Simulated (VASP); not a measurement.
# Li3Rh (Pm-3m) in VASP: a series of runs, part 2 of 2

VASP 6.6.1. The steps go on from the part before.

### Step 4. Relaxation of cell and atoms, PBE

Input file INCAR:

```
  PREC = Accurate
  ENCUT = 600
  EDIFF = 1E-7
  ISMEAR = 0
  SIGMA = 0.1
  LREAL = F
  LASPH = T
  NELM = 100
  ALGO = Normal
  ISIF = 3
  LWAVE = F
  LCHARG = F
  GGA = PE
  IBRION = 2
  NSW = 100
  EDIFFG = -0.01
```

Input file KPOINTS:

```
regular mesh
0
Gamma
  12 12 12
```

Input file POSCAR:

```
Li3Rh
1.0
    3.7632479530      0.0000000000      0.0000000000
    0.0000000000      3.7632479530      0.0000000000
    0.0000000000      0.0000000000      3.7632479530
Li Rh
3 1
Direct
    0.0000000000      0.5000000000      0.5000000000
    0.5000000000      0.0000000000      0.5000000000
    0.5000000000      0.5000000000      0.0000000000
    0.0000000000      0.0000000000      0.0000000000
```

Potentials or basis: VASP PAW PBE potentials, release 64 (Li_sv, Rh_pv).

Command:

```
> cat potpaw_PBE.64/Li_sv/POTCAR potpaw_PBE.64/Rh_pv/POTCAR > POTCAR
> mpirun -np 1 vasp_std > vasp.out
```

OUTCAR:

```text
PREC = Accurate
   ENCUT = 600
   EDIFF = 1E-7
   ISMEAR = 0
   LREAL = F
   LASPH = T
   NELM = 100
   ISIF = 3
   GGA = PE
   IBRION = 2
   NSW = 100
   EDIFFG = -0.01

 ion  position               nearest neighbor table
   1  0.000  0.500  0.500-   4 2.66   4 2.66   4 2.66   4 2.66
   2  0.500  0.000  0.500-   4 2.66   4 2.66   4 2.66   4 2.66
   3  0.500  0.500  0.000-   4 2.66   4 2.66   4 2.66   4 2.66
   4  0.000  0.000  0.000-   1 2.66   2 2.66   3 2.66   1 2.66   2 2.66   1 2.66   3 2.66   1 2.66
                             2 2.66   3 2.66   2 2.66   3 2.66

  LATTYP: Found a simple cubic cell.
 ALAT       =     3.7632479530

  Lattice vectors:

 A1 = (   3.7632479530,   0.0000000000,   0.0000000000)
 A2 = (   0.0000000000,   3.7632479530,   0.0000000000)
 A3 = (   0.0000000000,   0.0000000000,   3.7632479530)

Analysis of symmetry for initial positions (statically):
=====================================================================
 Subroutine PRICEL returns:
 Original cell was already a primitive cell.

 Routine SETGRP: Setting up the symmetry group for a
 simple cubic supercell.

 Subroutine GETGRP returns: Found 48 space group operations
 (whereof 48 operations were pure point group operations)
 out of a pool of 48 trial point group operations.

The static configuration has the point symmetry O_h .

Analysis of symmetry for dynamics (positions and initial velocities):
=====================================================================
 Subroutine PRICEL returns:
 Original cell was already a primitive cell.

 Routine SETGRP: Setting up the symmetry group for a
 simple cubic supercell.

 Subroutine GETGRP returns: Found 48 space group operations
 (whereof 48 operations were pure point group operations)
 out of a pool of 48 trial point group operations.

The dynamic configuration has the point symmetry O_h .

 Subroutine INISYM returns: Found 48 space group operations
[... 126 lines left out ...]
   GGA     = PE    functional components
   LHFCALC =     F    Hartree Fock is set to
   AEXX    =    0.0000 exact exchange contribution
   IVDW    =     0    specifies the selected vdW correction
   LEPSILON=     F    determine dielectric tensor
   LRPA    =     F    only Hartree local field effects (RPA)
 conjugate gradient relaxation of ions
 non-spin polarized calculation
 Gauss-broadening in eV      SIGMA  =   0.10
  energy-cutoff  :      600.00
  volume of cell :       53.30
 maximum number of plane-waves:      1800
   NGX = 15   NGY = 15   NGZ = 15

--------------------------------------- Ionic step        1  -------------------------------------------

 number of electron      24.0000023 magnetization

 Free energy of the ion-electron system (eV)
  ---------------------------------------------------
  ext. energy  EPLUGINS =         0.00000000
  ---------------------------------------------------
  free energy    TOTEN  =       -13.20948049 eV

  energy without entropy =      -13.20030013  energy(sigma->0) =      -13.20489031

------------------------ aborting loop because EDIFF is reached ----------------------------------------

  FORCE on cell =-STRESS in cart. coord.  units (eV):
  Direction    XX          YY          ZZ          XY          YZ          ZX
  --------------------------------------------------------------------------------------
  -------------------------------------------------------------------------------------
  Total        0.1683802      0.1683802      0.1683802     -0.0000000      0.0000000      0.0000000
  in kB        5.0618947      5.0618947      5.0618947     -0.0000000      0.0000000      0.0000000
  external PRESSURE =       5.0618947 kB  Pullay stress =       0.0000000 kB
[... 63 lines left out ...]
--------------------------------------- Ionic step        3  -------------------------------------------

 number of electron      24.0000024 magnetization

 Free energy of the ion-electron system (eV)
  ---------------------------------------------------
  ext. energy  EPLUGINS =         0.00000000
  ---------------------------------------------------
  free energy    TOTEN  =       -13.21040914 eV

  energy without entropy =      -13.20115296  energy(sigma->0) =      -13.20578105

 E-fermi :   3.8626     XC(G=0):  -9.6616

 val. band max:        3.8520950174   @ k =   0.5000   0.3333   0.1667
 cond. band min:       3.8647863760   @ k =   0.4167   0.0000   0.0000
 fundamental gap:      0.0126913586
 Fermi energy:         3.8625811877

 k-point     1 :       0.0000    0.0000    0.0000
  band No.  band energies     occupation
      1     -41.4683      2.00000
      2     -41.3849      2.00000
      3     -41.3849      2.00000
      4     -41.2290      2.00000
      5     -41.2290      2.00000
      6     -41.2290      2.00000
[... 433 lines left out ...]
      3     -41.3985      2.00000
      4     -41.2279      2.00000
      5     -41.2118      2.00000
      6     -41.2042      2.00000
[... 8 lines left out ...]
     15       7.2612      0.00000
     16      10.5032      0.00000

 [... further k-points ...]
[... 5 lines left out ...]
  --------------------------------------------------------------------------------------
  -------------------------------------------------------------------------------------
  Total        0.0030649      0.0030649      0.0030649     -0.0000000      0.0000000      0.0000000
  in kB        0.0911507      0.0911507      0.0911507     -0.0000000      0.0000000      0.0000000
  external PRESSURE =       0.0911507 kB  Pullay stress =       0.0000000 kB
[... 19 lines left out ...]
  FREE ENERGIE OF THE ION-ELECTRON SYSTEM (eV)
  ---------------------------------------------------
  free  energy   TOTEN  =       -13.2104091383 eV

  energy  without entropy=      -13.2011529563  energy(sigma->0) =      -13.20578105

 reached required accuracy - stopping structural energy minimisation
```

OSZICAR:

```text
N       E                     dE             d eps       ncg     rms          rms(c)
DAV:   1     0.192869524083E+03    0.19287E+03   -0.14615E+04  2872   0.179E+03
DAV:   2     0.135633041787E+01   -0.19151E+03   -0.18906E+03  3152   0.436E+02
DAV:   3    -0.130590267715E+02   -0.14415E+02   -0.14225E+02  5048   0.780E+01
[... 29 lines left out ...]
DAV:   4    -0.132103857767E+02    0.14531E-03   -0.18001E-03  3072   0.379E-01    0.326E-02
DAV:   5    -0.132104051169E+02   -0.19340E-04   -0.19203E-04  4032   0.101E-01    0.131E-02
DAV:   6    -0.132104084147E+02   -0.32978E-05   -0.81541E-06  2976   0.278E-02    0.560E-03
DAV:   7    -0.132104091380E+02   -0.72337E-06   -0.10461E-06  3176   0.899E-03    0.968E-04
DAV:   8    -0.132104091383E+02   -0.28740E-09   -0.10456E-07  1528   0.311E-03
   3 F= -.13210409E+02 E0= -.13205781E+02  d E =-.928653E-03
```

CONTCAR:

```text
Li3Rh
   1.00000000000000
     3.7767730044000443    0.0000000000000000    0.0000000000000000
    -0.0000000000000000    3.7767730044000443    0.0000000000000000
     0.0000000000000000    0.0000000000000000    3.7767730044000438
  Li              Rh
     3     1
Direct
     0.0000000000000000    0.5000000000000000    0.5000000000000000
     0.5000000000000000    0.0000000000000000    0.5000000000000000
     0.5000000000000000    0.5000000000000000    0.0000000000000000
     0.0000000000000000    0.0000000000000000    0.0000000000000000

  0.00000000E+00  0.00000000E+00  0.00000000E+00
  0.00000000E+00  0.00000000E+00  0.00000000E+00
  0.00000000E+00  0.00000000E+00  0.00000000E+00
  0.00000000E+00  0.00000000E+00  0.00000000E+00
```

Wall time 85 s (1 thread of AMD EPYC 9R45 (Zen 5), shared host); peak memory 0.2 GiB.

Results:

```
Free energy                            : -13.2104 eV
Relaxed volume                         : 13.47 Å³/atom
Relaxed cell                           : a = 3.777 Å, b = 3.777 Å, c = 3.777 Å, α = 90.00°, β = 90.00°, γ = 90.00°
Space group after relaxing (to 0.05 Å) : Pm-3m (No. 221)
Energy gained by relaxing              : 0.2 meV/atom
Ionic steps                            : 3
Pressure after relaxing                : 0.0 GPa
Band gap on the k mesh                 : none (metal or under the smearing width)
```

Step by step:
| step | energy change (eV) | largest force (eV/Å) | pressure (GPa) | volume (Å³) |
| --- | --- | --- | --- | --- |
| 1 | 0.0000 | 0.0000 | 0.51 | 53.30 |
| 2 | -0.0007 | 0.0000 | 0.22 | 53.62 |
| 3 | -0.0009 | 0.0000 | 0.01 | 53.87 |

Final structure:
```
CELL_PARAMETERS angstrom
3.77677 0.00000 0.00000
0.00000 3.77677 0.00000
0.00000 0.00000 3.77677
ATOMIC_POSITIONS crystal
Li 0.00000 0.50000 0.50000
Li 0.50000 0.00000 0.50000
Li 0.50000 0.50000 0.00000
Rh 0.00000 0.00000 0.00000
```

Levels at points of the mesh, in eV from the Fermi level:
| k point | band 8 | band 9 | band 10 | band 11 | band 12 | band 13 | band 14 | band 15 | band 16 |
| --- | --- | --- | --- | --- | --- | --- | --- | --- | --- |
| (0.00, 0.00, 0.00) | -1.79 | -1.79 | -0.75 | -0.75 | -0.75 | 2.70 | 2.70 | 2.70 | 6.34 |
| (0.50, 0.00, 0.00) | -1.92 | -1.65 | -1.47 | -1.47 | -0.70 | -0.12 | 5.84 | 5.84 | 6.56 |
| (0.50, 0.50, 0.00) | -2.50 | -1.28 | -1.28 | -0.35 | 0.35 | 0.35 | 0.78 | 1.91 | 7.25 |
| (0.50, 0.50, 0.50) | -1.67 | -1.67 | -0.31 | -0.31 | 0.09 | 0.75 | 0.75 | 0.75 | 3.45 |

Caveat: the cutoff is under 1.25 times the usual one of these potentials, so pressure, stress and relaxed cells hold a basis-set (Pulay) error.

### Step 5. The runs side by side

```csv
task,cell,k mesh,cutoff (eV),gap on the mesh (eV)
single point,"Pm-3m, 13.32 Å³/atom",6 × 6 × 6,520,none
single point,"Pm-3m, 13.52 Å³/atom",12 × 12 × 12,520,none
relaxation of cell and atoms,relaxed,12 × 12 × 12,600,none
```

Alike in all rows: level PBE; potentials or basis VASP PAW PBE potentials, release 64 (Li_sv, Rh_pv); no spin polarisation; smearing gaussian 0.1 eV.

Caveats: the cutoff is under 1.25 times the usual one of these potentials, so pressure, stress and relaxed cells hold a basis-set (Pulay) error.

Total energies depend on the potentials used, so only differences within one code and one set of settings carry meaning.
